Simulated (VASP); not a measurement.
These are PBE GGA, VASP's PBE PAW potentials (set 64) (plane waves; VASP) values and carry that method's errors.

Input for VASP

INCAR:
```
! general
SYSTEM  = ZrC
PREC    = Accurate
ENCUT   = 400
LREAL   = .FALSE.
LASPH   = .TRUE.

! electronic loop
EDIFF   = 1E-6
NELM    = 100
ALGO    = Normal
LMAXMIX = 4

! smearing
ISMEAR  = 0
SIGMA   = 0.05

! functional
GGA     = PE

! ions
ISIF    = 2

! output
LWAVE   = .FALSE.
LCHARG  = .FALSE.
```

File POSCAR:
```
ZrC
1.0
  0.0000000000   2.3564350000   2.3564350000
  2.3564350000   0.0000000000   2.3564350000
  2.3564350000   2.3564350000   0.0000000000
Zr C
1 1
direct
  0.0237170000  -0.0122420000  -0.0061790000
  0.4762830000   0.5122420000   0.5061790000
```

### KPOINTS
```
Automatic mesh
0
Gamma
10 10 10
0 0 0
```

POTCAR, in this order: Zr_sv C (PBE.64 set). Program: vasp_std.

Output

### OSZICAR
```
       N       E                     dE             d eps       ncg     rms          rms(c)
DAV:   1     0.881124268406E+02    0.88112E+02   -0.76654E+03 12120   0.110E+03
DAV:   2    -0.181036454529E+02   -0.10622E+03   -0.10005E+03 14252   0.302E+02
DAV:   3    -0.227267237731E+02   -0.46231E+01   -0.45487E+01 17568   0.565E+01
DAV:   4    -0.229035059943E+02   -0.17678E+00   -0.17667E+00 15636   0.109E+01
DAV:   5    -0.229079192117E+02   -0.44132E-02   -0.44129E-02 17716   0.145E+00    0.211E+01
DAV:   6    -0.195366488671E+02    0.33713E+01   -0.16461E+01 13716   0.282E+01    0.794E+00
DAV:   7    -0.194211076384E+02    0.11554E+00   -0.74337E-01 14884   0.687E+00    0.579E+00
DAV:   8    -0.194130484160E+02    0.80592E-02   -0.12944E-01 13632   0.340E+00    0.136E+00
DAV:   9    -0.194097212043E+02    0.33272E-02   -0.26260E-02 15756   0.112E+00    0.451E-01
DAV:  10    -0.194100498647E+02   -0.32866E-03   -0.18003E-03 13820   0.546E-01    0.317E-01
DAV:  11    -0.194099109936E+02    0.13887E-03   -0.53047E-04 13896   0.189E-01    0.182E-02
DAV:  12    -0.194099087418E+02    0.22518E-05   -0.95183E-06 18460   0.336E-02    0.101E-02
DAV:  13    -0.194099084183E+02    0.32350E-06   -0.24786E-07  8092   0.516E-03
   1 F= -.19409908E+02 E0= -.19409789E+02  d E =-.238457E-03
```

**OUTCAR**
```
------------------------ aborting loop because EDIFF is reached ----------------------------------------
  FORCE on cell =-STRESS in cart. coord.  units (eV):
  Direction    XX          YY          ZZ          XY          YZ          ZX
  --------------------------------------------------------------------------------------
  Total        0.0831400      0.0528929     -0.1111874      0.1174836     -0.0774109      0.0810445
  in kB        5.0900745      3.2382569     -6.8072212      7.1926909     -4.7393213      4.9617831
  external PRESSURE =       0.5070368 kB  Pullay stress =       0.0000000 kB
  volume of cell :       26.17
      direct lattice vectors                 reciprocal lattice vectors
     0.000000000  2.356435000  2.356435000    -0.212184932  0.212184932  0.212184932
     2.356435000  0.000000000  2.356435000     0.212184932 -0.212184932  0.212184932
     2.356435000  2.356435000  0.000000000     0.212184932  0.212184932 -0.212184932
 POSITION                                       TOTAL-FORCE (eV/Angst)
 -----------------------------------------------------------------------------------
      4.66946      2.39776      2.38348         0.536062     -0.508290     -0.330598
      2.39984      2.31511      2.32939        -0.536062      0.508290      0.330598
 -----------------------------------------------------------------------------------
    total drift:                                0.000015     -0.000020      0.000042
  FREE ENERGIE OF THE ION-ELECTRON SYSTEM (eV)
  ---------------------------------------------------
  free  energy   TOTEN  =       -19.4099084183 eV

  energy  without entropy=      -19.4096699611  energy(sigma->0) =      -19.40978919
```
(Selected blocks of OUTCAR.)

At this cut-off the stress carries a Pulay error, which pulls relaxed volumes low.

The structure comes from a computed database's ZrC entry; how it stands against other phases isn't given here. The cell was not relaxed at this level, atoms are displaced from their ideal sites.
